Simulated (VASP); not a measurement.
VASP runs on AuZn (CsCl type) share one base input (PBE GGA, plane waves, VASP's PBE PAW potentials (set 64)) and change the settings named in each case.

**INCAR**
```
! general
SYSTEM  = AuZn
PREC    = Accurate
ENCUT   = 400
LREAL   = .False.
LASPH   = .True.

! electronic loop
EDIFF   = 1E-6
NELM    = 100
ALGO    = Normal
LMAXMIX = 6

! smearing
ISMEAR  = 1
SIGMA   = 0.1

! functional
GGA     = PE

! ions
ISIF    = 2

! output
LWAVE   = .False.
LCHARG  = .False.
```

POSCAR:
```
AuZn
1
    3.1968130000     0.0000000000     0.0000000000
    0.0000000000     3.0925390000     0.0000000000
    0.0000000000     0.0000000000     3.2034120000
Zn Au
1 1
Direct
  0.5000000000   0.5000000000   0.5000000000
  0.0251430000   0.0000000000   0.0000000000
```

### KPOINTS
```
K-points
0
G
10 11 10
0 0 0
```

POTCAR, in this order: Zn Au (PBE.64 set). Program: vasp_std.

```
change                                                                              E(σ→0) (eV/atom)  pressure (GPa)  largest force (eV/Å)  −TS (eV)
----------------------------------------------------------------------------------  ----------------  --------------  --------------------  --------
base run                                                                                     -2.3664            2.74                 0.286    0.0000
LDAU = .TRUE., LDAUJ = 0 0, LDAUL = 2 -1, LDAUTYPE = 2, LDAUU = 1.0 0                        -2.3153            2.24                 0.279    0.0000
LDAU = .TRUE., LDAUJ = 0 0, LDAUL = 2 -1, LDAUTYPE = 2, LDAUU = 2.0 0                        -2.2684             [?]                   [?]    0.0000
LDAU = .TRUE., LDAUJ = 0 0, LDAUL = 2 -1, LDAUTYPE = 2, LDAUU = 3.0 0                        -2.2257            1.44                 0.264    0.0000
LDAU = .TRUE., LDAUJ = 0 0, LDAUL = 2 -1, LDAUTYPE = 2, LDAUU = 4.0 0                        -2.1872            0.93                 0.256    0.0000
LDAU = .TRUE., LDAUJ = 0 0, LDAUL = 2 -1, LDAUTYPE = 2, LDAUU = 5.0 0                        -2.1529            0.38                 0.247    0.0001
LDAU = .TRUE., LDAUJ = 0 0, LDAUL = 2 -1, LDAUTYPE = 2, LDAUU = 6.0 0                        -2.1229           -0.21                 0.238    0.0001
LDAU = .TRUE., LDAUJ = 0 0, LDAUL = 2 -1, LDAUTYPE = 2, LDAUU = 8.0 0                        -2.0761           -1.55                 0.217    0.0002
LDAU = .TRUE., LDAUJ = 0 0, LDAUL = 2 -1, LDAUTYPE = 2, LDAUU = 5.0 0, LMAXMIX = 2           -2.1529            0.38                 0.247    0.0001
```

What belongs in the gaps?

- LDAU = .TRUE., LDAUJ = 0 0, LDAUL = 2 -1, LDAUTYPE = 2, LDAUU = 2.0 0, pressure (GPa): 1.82
- LDAU = .TRUE., LDAUJ = 0 0, LDAUL = 2 -1, LDAUTYPE = 2, LDAUU = 2.0 0, largest force (eV/Å): 0.272

Energies of different potentials or functionals have different zeros. Unless said otherwise, spin-orbit coupling is left out, though it shifts the bands of the heavy elements here.

Left out are runs that ran out of time, are held back, or changed the cell or the kind of run, fixed moments of cells without a moment, rows past the twelfth, gaps on odd meshes, pressures of charged cells and columns that move by less than the noise.

The compound is AuZn in the CsCl type structure. The cell was not relaxed at this level, it is distorted from the ideal structure. The electron count is odd and the run is not spin-polarised, which forces a metal.
